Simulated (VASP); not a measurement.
# LaSbO3 (P4/mmm) in VASP: relaxation of cell and atoms with PBE

Aim: the relaxation of cell and atoms of LaSbO3 with PBE.

All numbers are computed with VASP 6.6.1; they aren't measurements. Logs are shortened: lines on timing, memory, paths and dates and some standing lists are left out, and cuts for length are marked.

### 1 The cell of the first run

Symmetry: P4/mmm, No. 123, tetragonal system. The conventional cell has a = 3.747 Å, b = 3.747 Å, c = 6.754 Å, α = 90.00°, β = 90.00°, γ = 90.00°. La (site symmetry 4/mmm) is surrounded by 4 Sb at 2.65 Å. Sb (site symmetry 4/mmm) has 2 O at 2.26 Å as nearest neighbours. O (site symmetry 4/mmm) has 8 O at 2.88 Å as nearest neighbours. O (site symmetry 4mm) is surrounded by 1 O at 2.24 Å and 1 Sb at 2.26 Å.

The cell was built by a generator and needn't be a form met in nature.

### 2 Relaxation of cell and atoms, PBE (random cell by space group and Wyckoff sites (P4/mmm, No. 123))

Input file INCAR:

```
SYSTEM = LaSbO3
PREC = Accurate
ENCUT = 600
EDIFF = 1E-6
ISMEAR = 0
SIGMA = 0.1
LREAL = .False.
LASPH = .True.
NELM = 100
ALGO = Normal
ISIF = 3
LWAVE = .False.
LCHARG = .False.
GGA = PE
IBRION = 2
NSW = 90
EDIFFG = -0.04
```

Input file KPOINTS:

```
Automatic mesh
0
Gamma
  4 4 4
  0 0 0
```

Input file POSCAR:

```
LaSbO3
1.0
    3.7465419000      0.0000000000      0.0000000000
    0.0000000000      3.7465419000      0.0000000000
    0.0000000000      0.0000000000      6.7540017100
La Sb O
1 1 3
Direct
    0.0000000000      0.0000000000      0.0000000000
    0.5000000000      0.5000000000      0.0000000000
    0.0000000000      0.0000000000      0.5000000000
    0.5000000000      0.5000000000      0.3343293600
    0.5000000000      0.5000000000      0.6656706400
```

Potentials or basis: VASP PAW PBE potentials, release 64 (La, Sb, O).

On the command line:

```bash
$ cat potpaw_PBE.64/La/POTCAR potpaw_PBE.64/Sb/POTCAR potpaw_PBE.64/O/POTCAR > POTCAR
$ mpirun -np 1 vasp_std > vasp.out
```

OUTCAR:

```text
SYSTEM = LaSbO3
   PREC = Accurate
   ENCUT = 600
   EDIFF = 1E-6
   ISMEAR = 0
   LREAL = .False.
   LASPH = .True.
   NELM = 100
   ISIF = 3
   GGA = PE
   IBRION = 2
   NSW = 90
   EDIFFG = -0.04

 ion  position               nearest neighbor table
   1  0.000  0.000  0.000-   2 2.65   2 2.65   2 2.65   2 2.65
   2  0.500  0.500  0.000-   4 2.26   5 2.26   1 2.65   1 2.65   1 2.65   1 2.65
   3  0.000  0.000  0.500-
   4  0.500  0.500  0.334-   2 2.26
   5  0.500  0.500  0.666-   2 2.26

  LATTYP: Found a simple tetragonal cell.
 ALAT       =     3.7465419000
 C/A-ratio  =     1.8027295277

  Lattice vectors:

 A1 = (   3.7465419000,   0.0000000000,   0.0000000000)
 A2 = (   0.0000000000,   3.7465419000,   0.0000000000)
 A3 = (   0.0000000000,   0.0000000000,   6.7540017100)

Analysis of symmetry for initial positions (statically):
=====================================================================
 Subroutine PRICEL returns:
 Original cell was already a primitive cell.

 Routine SETGRP: Setting up the symmetry group for a
 simple tetragonal supercell.

 Subroutine GETGRP returns: Found 16 space group operations
 (whereof 16 operations were pure point group operations)
 out of a pool of 16 trial point group operations.

The static configuration has the point symmetry D_4h.

Analysis of symmetry for dynamics (positions and initial velocities):
=====================================================================
 Subroutine PRICEL returns:
 Original cell was already a primitive cell.

 Routine SETGRP: Setting up the symmetry group for a
 simple tetragonal supercell.

 Subroutine GETGRP returns: Found 16 space group operations
 (whereof 16 operations were pure point group operations)
 out of a pool of 16 trial point group operations.

The dynamic configuration has the point symmetry D_4h.

 Subroutine INISYM returns: Found 16 space group operations
 (whereof 16 operations are pure point group operations),
 and found     1 'primitive' translations

----------------------------------------------------------------------------------------

                                     Primitive cell

  volume of cell :      94.8031

  direct lattice vectors                    reciprocal lattice vectors
     3.746541900  0.000000000  0.000000000     0.266912803  0.000000000  0.000000000
     0.000000000  3.746541900  0.000000000     0.000000000  0.266912803  0.000000000
     0.000000000  0.000000000  6.754001710     0.000000000  0.000000000  0.148060371

  length of vectors
     3.746541900  3.746541900  6.754001710     0.266912803  0.266912803  0.148060371

  position of ions in fractional coordinates (direct lattice)
     0.000000000  0.000000000  0.000000000
     0.500000000  0.500000000  0.000000000
     0.000000000  0.000000000  0.500000000
     0.500000000  0.500000000  0.334329360
     0.500000000  0.500000000  0.665670640

  ion indices of the primitive-cell ions
   primitive index   ion index
                 1           1
                 2           2
                 3           3
                 4           4
                 5           5

----------------------------------------------------------------------------------------

 KPOINTS: Automatic mesh

Automatic generation of k-mesh.
 Grid dimensions read from file:
 generate k-points for:    4    4    4

 Generating k-lattice:

  Cartesian coordinates                     Fractional coordinates (reciprocal lattice)
     0.066728201  0.000000000  0.000000000     0.250000000  0.000000000  0.000000000
     0.000000000  0.066728201  0.000000000     0.000000000  0.250000000  0.000000000
     0.000000000  0.000000000  0.037015093     0.000000000  0.000000000  0.250000000

  Length of vectors
     0.066728201  0.066728201  0.037015093

  Shift w.r.t. Gamma in fractional coordinates (k-lattice)
     0.000000000  0.000000000  0.000000000

 Subroutine IBZKPT returns following result:
 ===========================================

 Found     18 irreducible k-points:

 Following reciprocal coordinates:
            Coordinates               Weight
  0.000000  0.000000  0.000000      1.000000
  0.250000  0.000000  0.000000      4.000000
  0.500000  0.000000  0.000000      2.000000
  0.250000  0.250000  0.000000      4.000000
  0.500000  0.250000  0.000000      4.000000
  0.500000  0.500000  0.000000      1.000000
[... 10 lines left out ...]
  0.500000  0.250000  0.500000      4.000000
  0.500000  0.500000  0.500000      1.000000
   k-points           NKPTS =     18   k-points in BZ     NKDIM =     18   number of bands    NBANDS=     21
   number of dos      NEDOS =    301   number of ions     NIONS =      5
   total plane-waves  NPLWV =  48600
   dimension x,y,z NGX =    30 NGY =   30 NGZ =   54
   dimension x,y,z NGXF=    60 NGYF=   60 NGZF=  108
   ions per type =               1   1   3
   NGX,Y,Z   is equivalent  to a cutoff of  13.31, 13.31, 13.29 a.u.
   NGXF,Y,Z  is equivalent  to a cutoff of  26.62, 26.62, 26.58 a.u.
 SYSTEM =  LaSbO3
   PREC   = accura    normal or accurate (medium, high low for compatibility)
   ISTART =      0    job   : 0-new  1-cont  2-samecut
   ICHARG =      2    charge: 1-file 2-atom 10-const
   ISPIN  =      1    spin polarized calculation?
   LNONCOLLINEAR =      F non collinear calculations
   LSORBIT =      F    spin-orbit coupling
   LASPH  =      T    aspherical Exc in radial PAW
   ENCUT  =  600.0 eV  44.10 Ry    6.64 a.u.   7.48  7.48 13.49*2*pi/ulx,y,z
   NELM   =    100;   NELMIN=  2; NELMDL= -5     # of ELM steps
   EDIFF  = 0.1E-05   stopping-criterion for ELM
   LREAL  =      F    real-space projection
   EDIFFG = -.4E-01   stopping-criterion for IOM
   NSW    =     90    number of steps for IOM
   IBRION =      2    ionic relax: 0-MD 1-quasi-New 2-CG
   NFREE  =      1    steps in history (QN), initial steepest desc. (CG)
   ISIF   =      3    stress and relaxation
   ISYM   =      2    0-nonsym 1-usesym 2-fastsym
   POTIM  = 0.5000    time-step for ionic-motion
   TEBEG  =    0.0;   TEEND  =   0.0 temperature during run
   PSTRESS=    0.0 pullay stress
   NELECT =      34.0000    total number of electrons
   NUPDOWN=      -1.0000    fix difference up-down
   EMIN   =  10.00;   EMAX   =-10.00  energy-range for DOS
   EFERMI =   0.00;   METHOD = LEGACY
   ISMEAR =     0;   SIGMA  =   0.10  broadening in eV -4-tet -1-fermi 0-gaus
   EFERMI_NEDOS =   21; number of points for ismear=-14 and -15
   IALGO  =     38    algorithm
   IMIX   =      4    mixing-type and parameters
     AMIX     =   0.40;   BMIX     =  1.00
     AMIX_MAG =   1.60;   BMIX_MAG =  1.00
  volume/ion in A,a.u.               =      18.96       127.95
  Fermi-wavevector in a.u.,A,eV,Ry     =   1.163127  2.197991 18.406828  1.352864
  Thomas-Fermi vector in A             =   2.299680
   LORBIT       =      0    0 simple, 1 ext, 2 COOP (PROOUT), +10 PAW based schemes
   GGA     = PE    functional components
   LHFCALC =     F    Hartree Fock is set to
   AEXX    =    0.0000 exact exchange contribution
   IVDW    =     0    specifies the selected vdW correction
   LEPSILON=     F    determine dielectric tensor
   LRPA    =     F    only Hartree local field effects (RPA)
 conjugate gradient relaxation of ions
 non-spin polarized calculation
 Gauss-broadening in eV      SIGMA  =   0.10
  energy-cutoff  :      600.00
  volume of cell :       94.80
 maximum number of plane-waves:      3199
 NGX is ok and might be reduce to    30
   NGX = 15   NGY = 15   NGZ = 27

--------------------------------------- Ionic step        1  -------------------------------------------

 number of electron      33.9999999 magnetization

 Free energy of the ion-electron system (eV)
  ---------------------------------------------------
  ext. energy  EPLUGINS =         0.00000000
  ---------------------------------------------------
  free energy    TOTEN  =       -16.65543592 eV

  energy without entropy =      -16.58958311  energy(sigma->0) =      -16.62250951

 E-fermi :   3.8583     XC(G=0):  -9.5326

 val. band max:        3.8565306268   @ k =   0.5000   0.2500   0.5000
 cond. band min:       3.8688578022   @ k =   0.5000   0.2500   0.5000
 fundamental gap:      0.0123271754
 Fermi energy:         3.8583235482

 k-point     1 :       0.0000    0.0000    0.0000
  band No.  band energies     occupation
      1     -28.4324      2.00000
      2     -12.8824      2.00000
      3     -12.4621      2.00000
      4     -12.4621      2.00000
      5     -12.4599      2.00000
      6     -11.5714      2.00000
[... 531 lines left out ...]
  FREE ENERGIE OF THE ION-ELECTRON SYSTEM (eV)
  ---------------------------------------------------
  free  energy   TOTEN  =       -23.2554771106 eV

  energy  without entropy=      -23.1995246060  energy(sigma->0) =      -23.22750086

[... ionic steps 4 to 20 ...]

--------------------------------------- Ionic step       21  -------------------------------------------

 number of electron      34.0000029 magnetization

------------------------ aborting loop because EDIFF is reached ----------------------------------------

  FORCE on cell =-STRESS in cart. coord.  units (eV):
  Direction    XX          YY          ZZ          XY          YZ          ZX
  --------------------------------------------------------------------------------------
  -------------------------------------------------------------------------------------
  Total        0.0256529      0.0256529      0.2611367      0.0000000      0.0000000     -0.0000000
  in kB        0.3521889      0.3521889      3.5851445      0.0000000      0.0000000     -0.0000000
  external PRESSURE =       1.4298407 kB  Pullay stress =       0.0000000 kB
[... 63 lines left out ...]
  energy  without entropy=      -25.6595503790  energy(sigma->0) =      -25.66658188

--------------------------------------- Ionic step       23  -------------------------------------------

 number of electron      34.0000027 magnetization

 Free energy of the ion-electron system (eV)
  ---------------------------------------------------
  ext. energy  EPLUGINS =         0.00000000
  ---------------------------------------------------
  free energy    TOTEN  =       -25.67376515 eV

  energy without entropy =      -25.65988943  energy(sigma->0) =      -25.66682729

 E-fermi :   3.3393     XC(G=0):  -8.4893

 val. band max:        3.3094246617   @ k =   0.0000   0.0000   0.0000
 cond. band min:       3.3622638972   @ k =   0.5000   0.0000   0.5000
 fundamental gap:      0.0528392355
 Fermi energy:         3.3393291144

 k-point     1 :       0.0000    0.0000    0.0000
  band No.  band energies     occupation
      1     -28.9757      2.00000
      2     -22.4812      2.00000
      3     -13.3590      2.00000
      4     -12.8300      2.00000
      5     -12.8300      2.00000
      6     -12.3231      2.00000
[... 453 lines left out ...]
  FREE ENERGIE OF THE ION-ELECTRON SYSTEM (eV)
  ---------------------------------------------------
  free  energy   TOTEN  =       -25.6737651537 eV

  energy  without entropy=      -25.6598894289  energy(sigma->0) =      -25.66682729

 reached required accuracy - stopping structural energy minimisation
```

Wall time 23 min (1 thread of AMD EPYC 7R43 (Zen 3), shared host); peak memory 0.21 GiB.

What came out:

| Item | Value |
| --- | --- |
| Free energy | -25.6738 eV |
| Relaxed volume | 23.38 Å³/atom |
| Relaxed cell | a = 4.759 Å, b = 4.759 Å, c = 5.161 Å, α = 90.00°, β = 90.00°, γ = 90.00° |
| Space group after relaxing (to 0.05 Å) | P4/mmm (No. 123) |
| Energy gained by relaxing | 1803.7 meV/atom |
| Ionic steps | 23 |
| Pressure after relaxing | 0.0 GPa |
| Largest force after relaxing | 0.009 eV/Å |
| Band gap on the k mesh | none (metal or under the smearing width) |

Forces in eV/Å, atoms in the order of the input:
```
La   0.000  0.000  0.000
Sb   0.000  0.000  0.000
O    0.000  0.000  0.000
O    0.000  0.000 -0.009
O    0.000  0.000  0.009
```

Step by step:
```
step  energy change (eV)  largest force (eV/Å)  pressure (GPa)  volume (Å³)
   1              0.0000                1.7786           18.44        94.80
   2             -6.5949                3.7796            2.02       121.81
   3             -6.6000                3.4623            1.73       121.30
   4             -7.3521                1.5346           -6.04       128.77
   5             -7.7443                3.9088          -10.42       133.87
   6             -4.3838               35.4115            0.50       144.28
   7             -7.8616                3.4827          -10.62       134.77
   8             -7.8726                4.0527           -9.18       139.50
   9             -8.0352                1.8259          -10.62       136.58
  10             -8.0596                0.3944          -10.37       137.57
  11             -7.8508                9.2975           -6.17       136.06
  12             -8.1377                2.1525           -9.22       136.99
  13             -8.4125                1.8638           -8.17       133.59
  14             -8.9449                0.5676           -3.27       123.69
  15             -8.9767                0.3488            0.11       119.40
  16             -8.9844                0.0154           -1.13       120.80
  17             -8.9844                0.0868           -0.88       120.49
  18             -8.9966                0.1437           -0.81       119.83
  19             -9.0159                0.3080           -0.54       117.87
  20             -9.0166                0.3444           -0.49       117.41
  21             -9.0169                0.4377            0.14       116.70
  22             -9.0182                0.0537           -0.16       117.04
  23             -9.0183                0.0091           -0.04       116.89
```

Final structure:
```yaml
crystal:
  lattice:
    - [4.75894, 0.00000, 0.00000]
    - [0.00000, 4.75894, 0.00000]
    - [0.00000, 0.00000, 5.16119]
  atoms:
    - { symbol: La, position: [0.00000, 0.00000, 0.00000] }
    - { symbol: Sb, position: [0.50000, 0.50000, 0.00000] }
    - { symbol: O, position: [0.00000, 0.00000, 0.50000] }
    - { symbol: O, position: [0.50000, 0.50000, 0.37809] }
    - { symbol: O, position: [0.50000, 0.50000, 0.62191] }
```

Caveat: the k mesh is coarse (spacing up to 0.42 Å⁻¹), so the values aren't converged; the volume moved by over 15 % at a fixed basis, so the end points are rough. Spin-orbit coupling is left out, which matters for the levels of La, Sb.
